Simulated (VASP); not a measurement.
Input:

```yaml
crystal:
  lattice:
    - [0.00000, 3.06000, 3.00000]
    - [3.00000, 0.00000, 3.00000]
    - [3.00000, 3.06000, 0.00000]
  atoms:
    - { symbol: Li, position: [0.25000, 0.25000, 0.25000] }
    - { symbol: Li, position: [0.75000, 0.75000, 0.75000] }
    - { symbol: Se, position: [0.00000, 0.00000, 0.00000] }
```

Calculation: PBE GGA, VASP's PBE PAW potentials (set 64) (plane waves; VASP). Settings: 600 eV cut-off, 6×6×6 Γ-centred mesh, Gaussian smearing of 0.050 eV, potentials Li_sv Se.

Problem. What does the run give for the energy per atom (σ→0)?

Solution. 
The energy per atom (σ→0) is -3710 meV/atom.

The compound is Li2Se in the antifluorite structure. This cell was strained or had an atom moved on purpose.
